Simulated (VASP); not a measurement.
Computed with modified Becke-Johnson potential (mBJ), VASP's PBE PAW potentials (set 64) (plane waves; VASP).

The input files of a VASP run:

KPOINTS:
```
Automatic mesh
0
Gamma
6 6 4
0 0 0
```

**POSCAR**
```
GaP
1.0
  3.8466510459   0.0000000000   0.0000000000
  0.0000000000   3.8466510459   0.0000000000
  0.0000000000   0.0000000000   5.4297847748
Ga P
2 2
Cartesian
  0.0000000000   0.0000000000   0.0000000000
  1.9233255229   1.9233255229   2.7148923874
  1.9233255229   0.0000000000   1.3574461937
  0.0000000000   1.9233255229   4.0723385811
```

**KPOINTS_OPT**
```
k-points along high-symmetry lines
15
Line-mode
Reciprocal
  0.000000   0.000000   0.000000 ! GAMMA
  0.500000   0.500000   0.000000 ! S

  0.000000   0.000000   0.000000 ! GAMMA
  0.000000   0.000000   0.500000 ! Z

  0.000000   0.000000   0.000000 ! GAMMA
  0.500000   0.000000   0.000000 ! X

  0.000000   0.000000   0.000000 ! GAMMA
  0.000000   0.500000   0.000000 ! Y

  0.000000   0.000000   0.000000 ! GAMMA
  0.500000   0.000000   0.500000 ! U

  0.000000   0.000000   0.000000 ! GAMMA
  0.000000   0.500000   0.500000 ! T

  0.500000   0.500000   0.000000 ! S
  0.500000   0.500000   0.500000 ! R

  0.000000   0.000000   0.500000 ! Z
  0.500000   0.500000   0.500000 ! R
```

### INCAR
```
# general
SYSTEM =GaP
PREC   =Accurate
ENCUT  =400   # plane-wave cut-off (eV)
LREAL  =F   # projection in real space or not
LASPH  =T   # aspherical one-centre terms

# electronic loop
EDIFF  =1E-6   # SCF stop (eV)
NELM   =200
ALGO   =Normal   # blocked Davidson
LMAXMIX=4   # l cut-off of mixed one-centre charges
LMIXTAU=T

# smearing
ISMEAR =0
SIGMA  =0.05   # width (eV)

# functional
METAGGA=MBJ

# ions
ISIF   =0

# output
LWAVE  =F
LCHARG =F
LORBIT =11
```

POTCAR, in this order: Ga_d P (PBE.64 set). Program: vasp_std. Read from the step before: WAVECAR.

Output of the run:

File OUTCAR:
```
 ion  position               nearest neighbor table
   1  0.000  0.000  0.000-   3 2.35   4 2.35   4 2.35   3 2.35
   2  0.500  0.500  0.500-   3 2.35   4 2.35   3 2.35   4 2.35
   3  0.500  0.000  0.250-   1 2.35   2 2.35   2 2.35   1 2.35
   4  0.000  0.500  0.750-   1 2.35   2 2.35   1 2.35   2 2.35
  LATTYP: Found a simple tetragonal cell.
 ALAT       =     3.8466510459
 C/A-ratio  =     1.4115615662
 Subroutine PRICEL returns following result:
  LATTYP: Found a body centered tetragonal cell.
 ALAT       =     3.8466510459
 C/A-ratio  =     1.4115615662
 Subroutine GETGRP returns: Found  8 space group operations
The static configuration has the point symmetry D_2d.
The dynamic configuration has the point symmetry D_2d.
 Subroutine INISYM returns: Found  8 space group operations
 Subroutine IBZKPT returns following result:
 Found     30 irreducible k-points:

 Following reciprocal coordinates:
            Coordinates               Weight
  0.000000  0.000000  0.000000      1.000000
  0.166667  0.000000  0.000000      4.000000
  0.333333  0.000000  0.000000      4.000000
  0.500000  0.000000  0.000000      2.000000
...
```

### OSZICAR
```
       N       E                     dE             d eps       ncg     rms          rms(c)
DAV:   1     0.260928243269E+03    0.26093E+03   -0.47906E+00  1734   0.316E+01    0.195E+00
DAV:   2     0.260776037304E+03   -0.15221E+00   -0.29345E+00  1518   0.142E+01    0.468E+00
DAV:   3     0.260920830983E+03    0.14479E+00   -0.14831E-01  1520   0.360E+00    0.419E+00
DAV:   4     0.262102677707E+03    0.11818E+01   -0.17145E-01  1872   0.461E+00    0.242E+00
DAV:   5     0.262576254549E+03    0.47358E+00   -0.13490E-01  1338   0.275E+00    0.154E+00
DAV:   6     0.262944894027E+03    0.36864E+00   -0.33130E-02  1344   0.117E+00    0.758E-01
DAV:   7     0.263132302191E+03    0.18741E+00   -0.70211E-03  1494   0.671E-01    0.284E-01
DAV:   8     0.263119627542E+03   -0.12675E-01   -0.49781E-03  1344   0.500E-01    0.169E-01
DAV:   9     0.263003284002E+03   -0.11634E+00   -0.31101E-03  1388   0.528E-01    0.493E-02
DAV:  10     0.263006460007E+03    0.31760E-02   -0.15667E-04  1496   0.880E-02    0.511E-02
DAV:  11     0.263011361431E+03    0.49014E-02   -0.12465E-05  1270   0.244E-02    0.515E-02
DAV:  12     0.263009955788E+03   -0.14056E-02   -0.72957E-06  1468   0.350E-02    0.502E-02
DAV:  13     0.262990359183E+03   -0.19597E-01   -0.31380E-04  1938   0.269E-01    0.219E-01
DAV:  14     0.262984008225E+03   -0.63510E-02   -0.13074E-04  1350   0.891E-02    0.138E-01
DAV:  15     0.262987384405E+03    0.33762E-02   -0.75752E-05  1534   0.524E-02    0.520E-02
DAV:  16     0.262987168863E+03   -0.21554E-03   -0.82890E-06  1494   0.187E-02    0.344E-02
DAV:  17     0.262988149846E+03    0.98098E-03   -0.20600E-06  1060   0.151E-02    0.225E-02
DAV:  18     0.262987029723E+03   -0.11201E-02   -0.22389E-06  1122   0.117E-02    0.105E-02
DAV:  19     0.262987503000E+03    0.47328E-03   -0.78881E-07   732   0.952E-03    0.262E-03
DAV:  20     0.262987398015E+03   -0.10499E-03   -0.42412E-07   726   0.736E-03    0.204E-03
DAV:  21     0.262987206904E+03   -0.19111E-03   -0.11249E-07   720   0.357E-03    0.181E-03
DAV:  22     0.262987139485E+03   -0.67419E-04   -0.38587E-08   714   0.175E-03    0.203E-03
DAV:  23     0.262987063215E+03   -0.76270E-04   -0.14732E-08   714   0.127E-03    0.439E-04
DAV:  24     0.262987126009E+03    0.62794E-04   -0.10342E-08   702   0.863E-04    0.306E-04
DAV:  25     0.262987210076E+03    0.84067E-04   -0.64118E-09   714   0.115E-03    0.289E-04
DAV:  26     0.262987251614E+03    0.41538E-04   -0.32088E-09   714   0.469E-04    0.145E-04
DAV:  27     0.262987268548E+03    0.16933E-04   -0.79528E-10   714   0.281E-04    0.104E-04
DAV:  28     0.262987280586E+03    0.12039E-04   -0.32944E-10   714   0.157E-04    0.548E-05
DAV:  29     0.262987301242E+03    0.20655E-04   -0.20653E-10   714   0.146E-04    0.161E-05
DAV:  30     0.262987287221E+03   -0.14021E-04   -0.11696E-10   714   0.113E-04    0.457E-05
DAV:  31     0.262987294647E+03    0.74261E-05   -0.47467E-11   690   0.651E-05    0.129E-05
DAV:  32     0.262987297399E+03    0.27524E-05   -0.29069E-11   696   0.425E-05    0.372E-06
DAV:  33     0.262987297946E+03    0.54647E-06   -0.10324E-11   684   0.313E-05
   1 F= 0.26298730E+03 E0= 0.26298730E+03  d E =-.114739E-15
       N       E                     dE             ncg
       N       E                     dE             ncg
       N       E                     dE             ncg
       N       E                     dE             ncg
```

OUTCAR:
```
------------------------ aborting loop because EDIFF is reached ----------------------------------------
  volume of cell :       80.34
      direct lattice vectors                 reciprocal lattice vectors
     3.846651046  0.000000000  0.000000000     0.259966394  0.000000000  0.000000000
     0.000000000  3.846651046  0.000000000     0.000000000  0.259966394  0.000000000
     0.000000000  0.000000000  5.429784775     0.000000000  0.000000000  0.184169362
  FREE ENERGIE OF THE ION-ELECTRON SYSTEM (eV)
  ---------------------------------------------------
  free  energy   TOTEN  =       262.9872979456 eV

  energy  without entropy=      262.9872979456  energy(sigma->0) =      262.98729795

     CMBJ =    1.0000

     CMBJA=   -0.0120

     CMBJB=    1.0230

     CMBJE=    0.5000

    CMBJ =    1.2191

 total charge

# of ion       s       p       d       tot
------------------------------------------
    1        0.743   0.718  10.025  11.485
    2        0.743   0.718  10.025  11.485
    3        0.992   1.588   0.000   2.580
    4        0.992   1.588   0.000   2.580
--------------------------------------------------
tot          3.470   4.612  20.049  28.131
```
(Selected blocks of OUTCAR.)

### OUTCAR
```
 val. band max:        4.6006802630   @ k =   0.0000   0.0000   0.0000

 cond. band min:       6.9985068739   @ k =   0.0000   0.0000   0.0000


 Fermi energy:         4.8665682542

 k-point     1 :       0.0000    0.0000    0.0000
  band No.  band energies     occupation
      1     -10.1606      2.00000
      2     -10.0427      2.00000
      3     -10.0427      2.00000
      4     -10.0410      2.00000
      5      -9.9790      2.00000
      6      -9.9790      2.00000
      7      -9.9276      2.00000
      8      -9.8953      2.00000
      9      -9.8939      2.00000
     10      -9.8733      2.00000
     11      -7.7142      2.00000
     12      -4.8155      2.00000
     13      -1.7829      2.00000
     14       2.0284      2.00000
     15       2.0284      2.00000
     16       4.5877      2.00000
     17       4.5877      2.00000
     18       4.6007      2.00000
     19       6.9985      0.00000
     20       7.2288      0.00000
     21       7.6073      0.00000
     22       9.2031      0.00000

 k-point     2 :       0.1667    0.0000    0.0000
  band No.  band energies     occupation
      1     -10.1535      2.00000
      2     -10.0594      2.00000
      3     -10.0381      2.00000
      4     -10.0337      2.00000
      5      -9.9866      2.00000
      6      -9.9829      2.00000
      7      -9.9213      2.00000
      8      -9.8953      2.00000
      9      -9.8942      2.00000
     10      -9.8777      2.00000
     11      -7.4764      2.00000
     12      -4.7992      2.00000
     13      -1.6899      2.00000
     14       1.2843      2.00000
     15       2.2181      2.00000
     16       3.1440      2.00000
     17       4.0080      2.00000
     18       4.4814      2.00000
     19       7.3083      0.00000
     20       8.3091      0.00000
     21       8.6902      0.00000
     22       9.3179      0.00000

 k-point     3 :       0.3333    0.0000    0.0000
  band No.  band energies     occupation
      1     -10.1387      2.00000
...
```

mBJ is a potential without an energy functional, so only the levels count.

The compound is GaP in the zinc blende structure. This is a periodic bulk cell without vacuum, standing for a film at zero in-plane strain. Its c is slightly shorter than √2 a, so it isn't quite cubic, and the top of the valence band, threefold in cubic zinc blende without spin–orbit coupling, is slightly split.

The four-atom cell folds an X point of the primitive cell's zone onto Γ. The lowest empty level listed at Γ is such a folded state, so both band edges at Γ don't mean a direct gap: GaP's gap is indirect. The mesh also misses the conduction band's true minimum, which lies between Γ and Z.
